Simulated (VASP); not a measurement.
Here is the system:

```
Mo
1.0
   -1.55719     1.55719     1.55719
    1.55719    -1.55719     1.55719
    1.55719     1.55719    -1.55719
Mo
1
Direct
  0.00000   0.00000   0.00000
```

All values below come from LDA (Ceperley-Alder, Perdew-Zunger), VASP's LDA PAW potentials (set 64) (plane waves; VASP). Run with 480 eV cut-off, 20×20×20 Γ-centred mesh, first-order Methfessel-Paxton smearing of 0.10 eV, potentials Mo_sv.

Stress in GPa, positive for a compressed cell; the cube axes lie along x, y and z, and the ions stay on their sites.

| strain | σxx | σyy | σzz |
|---|---|---|---|
| none | 0.47 | 0.47 | 0.47 |
| εxx = +0.5 %, εyy = +0.5 % | -2.91 | -2.91 | -1.36 |
| εxx = -0.5 %, εyy = -0.5 % | 4.00 | 4.00 | 2.42 |
| εxx = +1.0 %, εyy = +1.0 % | -6.14 | -6.14 | -3.07 |
| εxx = -1.0 %, εyy = -1.0 % | 7.68 | 7.68 | 4.49 |
| εxx = +1.5 %, εyy = +1.5 % | -9.24 | -9.24 | -4.67 |
| εxx = -1.5 %, εyy = -1.5 % | 11.53 | 11.53 | 6.66 |
| εxx = +2.0 %, εyy = +2.0 % | -12.21 | -12.21 | -6.16 |
| εxx = -2.0 %, εyy = -2.0 % | 15.60 | 15.60 | 8.87 |

### Question
Fit C11 and C12 to these rows, and predict the stress for εxx = +3.0 %, εyy = +3.0 %.

### Answer
Least squares on Δσ_i = −C11 ε_i − C12 (ε_j + ε_k) over all components shown gives C11 = 505 GPa and C12 = 188 GPa, and so σxx, σyy, σzz = -20.34, -20.34, -10.83 GPa. The run gave -17.74, -17.74, -8.89 GPa; the difference holds the non-linear terms and numerical noise.

Left out are shears, moved atoms, failed runs and, from the fit, strains over 2.5 %.

The compound is Mo in the bcc structure.
